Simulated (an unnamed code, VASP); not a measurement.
# Cross-check of WO2 between VASP and the unnamed code

Aim: how closely do two programs agree when they are given the same cell, functional and k mesh? The cell is taken from a series of runs on this material, whose earlier steps may have relaxed, scaled, displaced or heated it; both programs get it as it stands.

Calculated with the unnamed code; plane waves, with VASP 6.6.1 beside it; LDA.

### Step 1. Starting point

The cell holds 3 atoms: 1 W and 2 O. Cell: a = 2.855 Å, b = 2.812 Å, c = 28.308 Å, α = 90.0°, β = 90.0°, γ = 120.5°. Vacuum lies along c.

### Step 2. VASP: zone-centre phonons, LDA, pair 1

Second derivatives magnify differences that forces hide, and they need a tight electronic threshold.

Lines of VASP's logs that name or quote its potential files are left out.

Contents of INCAR:

```
SYSTEM = WO2
PREC = Accurate
ENCUT = 600
EDIFF = 1E-08
NELM = 120
ISMEAR = 1
SIGMA = 0.2
LREAL = .FALSE.
ALGO = Normal
GGA = PW92
NBANDS = 15
LASPH = .TRUE.
LORBIT = 11
LWAVE = .FALSE.
LCHARG = .FALSE.
ISIF = 2
IBRION = 8
GGA_COMPAT = .FALSE.
NELMDL = -8
KPAR = 2
```

Contents of POSCAR:

```
WO2
1.0
    2.8545574223      0.0000000000      0.0000000000
   -1.4272787112      2.4226768593      0.0000000000
    0.0000000000      0.0000000000     28.3080000000
W O
1 2
Direct
    0.0000000000      0.0000000000      0.3532570298
    0.3385299262      0.6770598524      0.3956134762
    0.6614700738      0.3229401476      0.3109005834
```

Contents of KPOINTS:

```
Automatic mesh
0
Gamma
18 18 1
0 0 0
```

PAW data sets: W and O (LDA family, release 64).

Launch:

```console
> mpirun -np 2 vasp_std
```

Numbers of over 12 decimals in the logs are rounded to 6 here.

What it wrote:

```text
[banner, memory and clock lines left out]
running    2 mpi-ranks, on    1 nodes
 distrk:  each k-point on    1 cores,    2 groups
 distr:  one band on    1 cores,    1 groups

 POSCAR found type information on POSCAR W O
 POSCAR found :  2 types and       3 ions
|                                                                             |
|               ----> ADVICE to this user running VASP <----                  |
|                                                                             |
|     You enforced a specific xc type in the INCAR file but a different       |
|     [... a line on the potential file left out ...]
|     I HOPE YOU KNOW WHAT YOU ARE DOING!                                     |
|                                                                             |

 LDA part: xc-table for (Slater(with rela. corr.)+PW92), standard interpolation
 POSCAR, INCAR and KPOINTS ok, starting setup
 FFT: planning ... GRIDC
 FFT: planning ... GRID_SOFT
 FFT: planning ... GRID
 WAVECAR not read
 entering main loop
       N       E                     dE             d eps       ncg     rms          rms(c)
DAV:   1     0.175598671522E+03    0.17560E+03   -0.71380E+03  2754   0.991E+02
DAV:   2    -0.130691789445E+02   -0.18867E+03   -0.17519E+03  4881   0.216E+02
DAV:   3    -0.346755943442E+02   -0.21606E+02   -0.21358E+02  3864   0.955E+01
DAV:   4    -0.350206266336E+02   -0.34503E+00   -0.34311E+00  3600   0.142E+01
DAV:   5    -0.350250278697E+02   -0.44012E-02   -0.43947E-02  3696   0.144E+00
DAV:   6    -0.350251193704E+02   -0.91501E-04   -0.91490E-04  3699   0.200E-01
DAV:   7    -0.350251219603E+02   -0.25899E-05   -0.25898E-05  3836   0.275E-02
DAV:   8    -0.350251220561E+02   -0.95844E-07   -0.96202E-07  3696   0.480E-03    0.401E+01
DAV:   9    -0.309317689855E+02    0.40934E+01   -0.17364E+01  3731   0.378E+01    0.134E+01
DAV:  10    -0.306964141129E+02    0.23535E+00   -0.39358E+00  3423   0.199E+01    0.136E+01
DAV:  11    -0.304143190918E+02    0.28210E+00   -0.66091E-01  3654   0.871E+00    0.397E+00
DAV:  12    -0.304035109470E+02    0.10808E-01   -0.63460E-02  3444   0.251E+00    0.943E-01
DAV:  13    -0.304036132083E+02   -0.10226E-03   -0.18594E-03  3899   0.362E-01    0.491E-01
DAV:  14    -0.304035342452E+02    0.78963E-04   -0.74364E-04  2989   0.225E-01    0.242E-01
[...]
DAV:  22    -0.304036483190E+02   -0.89761E-06   -0.11748E-08  3186   0.497E-04    0.917E-04
DAV:  23    -0.304036492099E+02   -0.89083E-06   -0.18260E-08  3108   0.515E-04    0.585E-04
DAV:  24    -0.304036498710E+02   -0.66112E-06   -0.21591E-08  3110   0.497E-04    0.211E-04
DAV:  25    -0.304036500381E+02   -0.16713E-06   -0.21146E-09  2961   0.198E-04    0.107E-04
DAV:  26    -0.304036500727E+02   -0.34577E-07   -0.43926E-10  2975   0.121E-04    0.132E-05
DAV:  27    -0.304036501005E+02   -0.27794E-07   -0.15100E-10  2485   0.796E-05    0.524E-05
DAV:  28    -0.304036501122E+02   -0.11732E-07   -0.15123E-11  2681   0.413E-05    0.646E-06
DAV:  29    -0.304036501207E+02   -0.84897E-08    0.11820E-11  2695   0.343E-05
   1 F= -.30403650E+02 E0= -.30403491E+02  d E =-.477121E-03
 Linear response reoptimize wavefunctions to high precision
DAV:   1    -0.304036501216E+02   -0.93632E-09    0.37159E-11  3094   0.166E-05
DAV:   2    -0.304036501216E+02   -0.27285E-11    0.40273E-11  3003   0.503E-06
 Linear response DOF=           6
 Linear response progress:
  Degree of freedom:   1/  6
       N       E                     dE             d eps       ncg     rms          rms(c)
RMM:   1    -0.109718215271E+00   -0.10972E+00   -0.84809E-02  6148   0.210E+00
RMM:   2    -0.104839340103E+00    0.48789E-02   -0.47725E-03  4297   0.494E-01    0.178E-01
RMM:   3    -0.104386462789E+00    0.45288E-03   -0.28540E-04  4261   0.972E-02    0.102E-01
RMM:   4    -0.104349037402E+00    0.37425E-04   -0.34162E-04  4280   0.116E-01    0.112E-02
RMM:   5    -0.104402963472E+00   -0.53926E-04   -0.35525E-06  4637   0.119E-02    0.247E-03
RMM:   6    -0.104409138717E+00   -0.61752E-05   -0.34133E-07  4620   0.320E-03    0.637E-04
RMM:   7    -0.104409104046E+00    0.34671E-07   -0.29914E-08  4866   0.831E-04    0.224E-04
RMM:   8    -0.104409199599E+00   -0.95553E-07    0.18247E-08  4792   0.224E-04    0.418E-05
RMM:   9    -0.104409165409E+00    0.34190E-07    0.20922E-08  4978   0.527E-05    0.119E-05
RMM:  10    -0.104409195046E+00   -0.29637E-07   -0.47951E-08  4874   0.229E-05    0.174E-06
RMM:  11    -0.104409197973E+00   -0.29279E-08   -0.57645E-09  4852   0.936E-06    0.673E-07
 first order change of Fermi-energy   0.20986E-02
 force on displaced ion       1 direction 1 : -13.932   0.000   0.000
 Linear response progress:
  Degree of freedom:   2/  6
       N       E                     dE             d eps       ncg     rms          rms(c)
RMM:   1    -0.111078718070E+00   -0.11108E+00   -0.93223E-02  6115   0.209E+00
RMM:   2    -0.105136960239E+00    0.59418E-02   -0.50502E-03  4303   0.498E-01    0.173E-01
RMM:   3    -0.104572090316E+00    0.56487E-03   -0.30672E-04  4248   0.102E-01    0.990E-02
RMM:   4    -0.104442011445E+00    0.13008E-03   -0.40783E-04  4327   0.124E-01    0.147E-02
RMM:   5    -0.104458437287E+00   -0.16426E-04   -0.67149E-06  4749   0.164E-02    0.862E-03
RMM:   6    -0.104499750862E+00   -0.41314E-04   -0.81269E-07  4544   0.630E-03    0.125E-03
[...]
RMM:   6    -0.158306410373E+00   -0.87230E-04   -0.15742E-05  4774   0.292E-02    0.452E-03
RMM:   7    -0.158299491230E+00    0.69191E-05   -0.14178E-06  4533   0.658E-03    0.297E-03
RMM:   8    -0.158292798733E+00    0.66925E-05   -0.13303E-05  5015   0.168E-02    0.173E-03
RMM:   9    -0.158295164184E+00   -0.23655E-05   -0.11318E-06  4819   0.396E-03    0.791E-04
RMM:  10    -0.158297470352E+00   -0.23062E-05   -0.86575E-07  5087   0.323E-03    0.495E-04
RMM:  11    -0.158297978938E+00   -0.50859E-06   -0.40876E-07  5113   0.188E-03    0.260E-04
RMM:  12    -0.158298213610E+00   -0.23467E-06   -0.24914E-07  5261   0.178E-03    0.123E-04
RMM:  13    -0.158298183357E+00    0.30253E-07   -0.99582E-07  5164   0.657E-04    0.722E-05
RMM:  14    -0.158298141625E+00    0.41732E-07    0.74125E-08  5156   0.374E-04    0.412E-05
RMM:  15    -0.158298109118E+00    0.32507E-07   -0.24985E-07  5105   0.248E-04    0.151E-05
RMM:  16    -0.158298203163E+00   -0.94045E-07    0.95899E-08  5003   0.143E-04    0.116E-05
RMM:  17    -0.158298175868E+00    0.27295E-07    0.68153E-10  5045   0.110E-04    0.283E-06
RMM:  18    -0.158298175100E+00    0.76819E-09    0.40189E-08  4868   0.285E-05    0.119E-06
 first order change of Fermi-energy  -0.19999E-02
 force on displaced ion       1 direction 3 :  -0.000   0.044 -37.441
 Linear response progress:
  Degree of freedom:   4/  6
       N       E                     dE             d eps       ncg     rms          rms(c)
RMM:   1    -0.350262115142E+00   -0.35026E+00    0.29915E-01 10175   0.435E+00
RMM:   2    -0.345118390448E+00    0.51437E-02   -0.71488E-03  7506   0.677E-01    0.274E-01
RMM:   3    -0.346241580238E+00   -0.11232E-02   -0.46594E-04  7182   0.145E-01    0.157E-01
RMM:   4    -0.347879084884E+00   -0.16375E-02   -0.32408E-04  6786   0.130E-01    0.171E-02
RMM:   5    -0.347745971638E+00    0.13311E-03   -0.14626E-05  8246   0.267E-02    0.369E-03
RMM:   6    -0.347691356614E+00    0.54615E-04   -0.91075E-07  7729   0.647E-03    0.125E-03
RMM:   7    -0.347686237131E+00    0.51195E-05   -0.81793E-08  8733   0.182E-03    0.687E-04
RMM:   8    -0.347686165880E+00    0.71251E-07   -0.64014E-08  8868   0.550E-04    0.206E-04
RMM:   9    -0.347686026050E+00    0.13983E-06   -0.15888E-07  9030   0.151E-04    0.508E-05
RMM:  10    -0.347686007430E+00    0.18620E-07    0.58352E-09  8713   0.497E-05    0.237E-05
RMM:  11    -0.347686033984E+00   -0.26554E-07    0.67243E-09  8960   0.266E-05    0.557E-06
RMM:  12    -0.347686024381E+00    0.96032E-08    0.70516E-09  8871   0.161E-05    0.181E-06
 first order change of Fermi-energy  -0.84770E-03
 force on displaced ion       2 direction 1 :  -9.319  -0.078  -0.063
 Linear response progress:
  Degree of freedom:   5/  6
       N       E                     dE             d eps       ncg     rms          rms(c)
RMM:   1    -0.349736173792E+00   -0.34974E+00    0.28999E-01  5694   0.434E+00
RMM:   2    -0.344019188040E+00    0.57170E-02   -0.74383E-03  4153   0.678E-01    0.263E-01
RMM:   3    -0.345180870908E+00   -0.11617E-02   -0.48266E-04  3990   0.145E-01    0.150E-01
RMM:   4    -0.346806579856E+00   -0.16257E-02   -0.30577E-04  3732   0.126E-01    0.175E-02
RMM:   5    -0.346711997461E+00    0.94582E-04   -0.14806E-05  4665   0.266E-02    0.785E-03
RMM:   6    -0.346648629669E+00    0.63368E-04   -0.24276E-06  4469   0.101E-02    0.167E-03
RMM:   7    -0.346630146608E+00    0.18483E-04   -0.11874E-07  4347   0.224E-03    0.731E-04
RMM:   8    -0.346630018234E+00    0.12837E-06   -0.11179E-08  4935   0.649E-04    0.190E-04
RMM:   9    -0.346629597370E+00    0.42086E-06   -0.95514E-09  4953   0.190E-04    0.706E-05
RMM:  10    -0.346629412360E+00    0.18501E-06   -0.87782E-09  4893   0.728E-05    0.256E-05
RMM:  11    -0.346629475302E+00   -0.62942E-07   -0.31658E-09  4931   0.367E-05    0.713E-06
RMM:  12    -0.346629462573E+00    0.12729E-07    0.21542E-09  4963   0.334E-05    0.441E-06
RMM:  13    -0.346629499055E+00   -0.36483E-07   -0.33197E-09  5081   0.306E-05    0.283E-06
RMM:  14    -0.346629482682E+00    0.16374E-07    0.14604E-08  5170   0.313E-05    0.923E-07
RMM:  15    -0.346629482118E+00    0.56340E-09    0.50247E-09  4950   0.157E-05    0.581E-07
 first order change of Fermi-energy   0.25114E+00
 force on displaced ion       2 direction 2 :   0.000  -9.249   0.079
 Linear response progress:
  Degree of freedom:   6/  6
       N       E                     dE             d eps       ncg     rms          rms(c)
RMM:   1    -0.414270340766E+00   -0.41427E+00    0.25994E-01  5557   0.432E+00
RMM:   2    -0.401531321710E+00    0.12739E-01   -0.68226E-03  4182   0.732E-01    0.633E-01
RMM:   3    -0.401783723516E+00   -0.25240E-03   -0.16583E-03  4591   0.278E-01    0.366E-01
RMM:   4    -0.402888402827E+00   -0.11047E-02   -0.84322E-04  4205   0.192E-01    0.119E-01
RMM:   5    -0.402900253664E+00   -0.11851E-04   -0.26727E-04  4646   0.111E-01    0.339E-02
RMM:   6    -0.402516048039E+00    0.38421E-03   -0.75580E-05  4583   0.622E-02    0.668E-03
RMM:   7    -0.402489144834E+00    0.26903E-04   -0.24156E-06  4756   0.961E-03    0.217E-03
RMM:   8    -0.402467031637E+00    0.22113E-04   -0.50720E-07  4509   0.345E-03    0.124E-03
RMM:   9    -0.402422129218E+00    0.44902E-04   -0.16450E-06  4837   0.520E-03    0.733E-04
RMM:  10    -0.402397198366E+00    0.24931E-04   -0.11385E-06  5077   0.395E-03    0.297E-04
RMM:  11    -0.402392569183E+00    0.46292E-05   -0.17362E-07  5078   0.139E-03    0.201E-04
RMM:  12    -0.402388115636E+00    0.44535E-05   -0.65340E-08  5172   0.912E-04    0.882E-05
RMM:  13    -0.402385669590E+00    0.24460E-05    0.23368E-08  5242   0.656E-04    0.427E-05
RMM:  14    -0.402384736013E+00    0.93358E-06    0.17337E-07  5131   0.227E-04    0.240E-05
RMM:  15    -0.402384093722E+00    0.64229E-06    0.30389E-08  5146   0.217E-04    0.118E-05
RMM:  16    -0.402383837573E+00    0.25615E-06   -0.41205E-09  5025   0.131E-04    0.596E-06
RMM:  17    -0.402383775742E+00    0.61832E-07    0.38555E-09  5044   0.681E-05    0.344E-06
RMM:  18    -0.402383720653E+00    0.55089E-07    0.49857E-09  5046   0.574E-05    0.135E-06
RMM:  19    -0.402383703046E+00    0.17607E-07   -0.28195E-09  4865   0.302E-05    0.118E-06
RMM:  20    -0.402383690300E+00    0.12746E-07    0.35990E-09  4677   0.213E-05    0.609E-07
RMM:  21    -0.402383681073E+00    0.92262E-08   -0.29109E-09  4696   0.190E-05    0.337E-07
 first order change of Fermi-energy  -0.31465E+01
 force on displaced ion       2 direction 3 :  -0.000   0.141 -21.688
 Linear response finished
```

Parts of OUTCAR (step 2):

```text
ion  position               nearest neighbor table
   1  0.000  0.000  0.353-   3 2.02   2 2.02   3 2.02   2 2.02   3 2.03   2 2.03
   2  0.339  0.677  0.396-   1 2.02   1 2.02   1 2.03
   3  0.661  0.323  0.311-   1 2.02   1 2.02   1 2.03

  LATTYP: Found a base centered orthorhombic cell.
 ALAT       =     2.8545574223
 B/A-ratio  =     1.6974097914
 C/A-ratio  =     9.9167737103

 Subroutine GETGRP returns: Found  4 space group operations
 (whereof  2 operations were pure point group operations)

The static configuration has the point symmetry C_1h.
 The point group associated with its full space group is C_2h.

 Found     91 irreducible k-points:

   k-points           NKPTS =     91   k-points in BZ     NKDIM =     91   number of bands    NBANDS=     15

   dimension x,y,z NGX =    24 NGY =   24 NGZ =  240
   dimension x,y,z NGXF=    48 NGYF=   48 NGZF=  480

   ENCUT  =  600.0 eV  44.10 Ry    6.64 a.u.   5.70  5.62 56.54*2*pi/ulx,y,z

   NELECT =      18.0000    total number of electrons

 k-points in reciprocal lattice and weights: Automatic mesh
   0.00000000  0.00000000  0.00000000       0.003
   0.05555556  0.00000000  0.00000000       0.012
   0.11111111  0.00000000  0.00000000       0.012
   0.16666667  0.00000000  0.00000000       0.012
   0.22222222  0.00000000  0.00000000       0.012
   0.27777778  0.00000000  0.00000000       0.012
   0.33333333  0.00000000  0.00000000       0.012
   0.38888889  0.00000000  0.00000000       0.012
   0.44444444  0.00000000  0.00000000       0.012
[...]
0.11111111  0.44444444  0.00000000       0.006
   0.00000000  0.50000000  0.00000000       0.003

 average (electrostatic) potential at core
       1 -51.9388       2 -82.0611       3 -82.0611

  Total        1.1817497      1.2609288      0.2720271     -0.0000000     -0.0166194      0.0000000
  in kB        9.6714727     10.3194766      2.2262772     -0.0000000     -0.1360133      0.0000000
  external PRESSURE =       7.4057422 kB  Pullay stress =       0.0000000 kB

  energy-cutoff  :      600.00
  volume of cell :      195.77
      direct lattice vectors                 reciprocal lattice vectors
     2.854557422  0.000000000  0.000000000     0.350317003  0.206383281  0.000000000
    -1.427278711  2.422676859  0.000000000     0.000000000  0.412766563  0.000000000
     0.000000000  0.000000000 28.308000000     0.000000000  0.000000000  0.035325703

 POSITION                                       TOTAL-FORCE (eV/Angst)
 -----------------------------------------------------------------------------------
      0.00000      0.00000     10.00000         0.000000      0.000000      0.000000
     -0.00000      1.64030     11.19903         0.000000     -0.007012      0.150070
      1.42728      0.78238      8.80097        -0.000000      0.007012     -0.150070
 -----------------------------------------------------------------------------------
    total drift:                                0.000000     -0.000001      0.000029

 Eigenvectors and eigenvalues of the dynamical matrix
 ----------------------------------------------------

   1 f  =   19.408337 THz   121.946181 2PiTHz  647.392453 cm-1    80.266398 meV
             X         Y         Z           dx          dy          dz
      0.000000  0.000000 10.000000    -0.000000   -0.000000   -0.000000
     -0.000000  1.640297 11.199026    -0.000000    0.011274   -0.707017
      1.427279  0.782380  8.800974     0.000000   -0.011274    0.707017

   2 f  =   18.322473 THz   115.123491 2PiTHz  611.171902 cm-1    75.775624 meV
             X         Y         Z           dx          dy          dz
      0.000000  0.000000 10.000000     0.000000   -0.000598    0.385043
     -0.000000  1.640297 11.199026    -0.000000    0.000242   -0.652588
      1.427279  0.782380  8.800974    -0.000000    0.000242   -0.652588

   3 f  =   13.353219 THz    83.900747 2PiTHz  445.415428 cm-1    55.224450 meV
             X         Y         Z           dx          dy          dz
      0.000000  0.000000 10.000000     0.000000   -0.000000   -0.000000
     -0.000000  1.640297 11.199026     0.707107   -0.000000   -0.000000
      1.427279  0.782380  8.800974    -0.707107    0.000000    0.000000

   4 f  =   12.995579 THz    81.653629 2PiTHz  433.485845 cm-1    53.745371 meV
             X         Y         Z           dx          dy          dz
      0.000000  0.000000 10.000000    -0.000000    0.000000   -0.000000
     -0.000000  1.640297 11.199026    -0.000000   -0.707017   -0.011274
      1.427279  0.782380  8.800974     0.000000    0.707017    0.011274

   5 f  =   11.543178 THz    72.527924 2PiTHz  385.038959 cm-1    47.738725 meV
             X         Y         Z           dx          dy          dz
      0.000000  0.000000 10.000000     0.000000   -0.383678   -0.000380
     -0.000000  1.640297 11.199026    -0.000000    0.652990    0.000306
      1.427279  0.782380  8.800974    -0.000000    0.652990    0.000306

   6 f  =   11.176146 THz    70.221794 2PiTHz  372.796092 cm-1    46.220804 meV
             X         Y         Z           dx          dy          dz
      0.000000  0.000000 10.000000    -0.385059   -0.000000   -0.000000
     -0.000000  1.640297 11.199026     0.652583    0.000000    0.000000
      1.427279  0.782380  8.800974     0.652583    0.000000    0.000000

   7 f/i=    0.000303 THz     0.001907 2PiTHz    0.010122 cm-1     0.001255 meV
             X         Y         Z           dx          dy          dz
      0.000000  0.000000 10.000000     0.922892    0.000000    0.000000
     -0.000000  1.640297 11.199026     0.272278    0.000000    0.000000
      1.427279  0.782380  8.800974     0.272278    0.000000    0.000000

   8 f/i=    0.000714 THz     0.004485 2PiTHz    0.023807 cm-1     0.002952 meV
             X         Y         Z           dx          dy          dz
      0.000000  0.000000 10.000000    -0.000000    0.099065    0.917583
     -0.000000  1.640297 11.199026    -0.000000    0.029244    0.270664
      1.427279  0.782380  8.800974    -0.000000    0.029244    0.270664

   9 f/i=    0.018730 THz     0.117684 2PiTHz    0.624767 cm-1     0.077461 meV
             X         Y         Z           dx          dy          dz
      0.000000  0.000000 10.000000     0.000000    0.918138   -0.098913
     -0.000000  1.640297 11.199026     0.000000    0.269721   -0.029501
      1.427279  0.782380  8.800974     0.000000    0.269721   -0.029501

 ELASTIC MODULI CONTR FROM IONIC RELAXATION (kBar)
 Direction    XX          YY          ZZ          XY          YZ          ZX
 --------------------------------------------------------------------------------
 XX        -491.9363    -26.7470   -392.3690      0.0000    232.8816     -0.0000
 YY         -26.7470   -520.4866   -387.4949      0.0000   -244.1959      0.0000
 ZZ        -392.3690   -387.4949   -571.2697      0.0000      4.5413     -0.0000
 XY           0.0000      0.0000      0.0000   -262.5487      0.0000    280.2926
 YZ         232.8816   -244.1959      4.5413      0.0000   -237.3590      0.0000
 ZX          -0.0000      0.0000     -0.0000    280.2926      0.0000   -299.2356
 --------------------------------------------------------------------------------
```

This run has no spin polarisation, so a moment on W, if there is one, isn't seen.

(Part 1 of 2 ends here.)

[Lines on the potential files, build, host, timing and source positions are cut from VASP's logs without a mark.]

[Logs are printed without paths, hosts, clocks, repeated set-up lines and the standing remarks that a program may print on its own settings, such as how far it seeks lower states.]

[Hosts, paths, dates, database ids (printed as entryN), source tags and the programs' standing remarks are cut or masked in the printed files.]

[VASP runs that did not converge can be left out without a line of their own.]
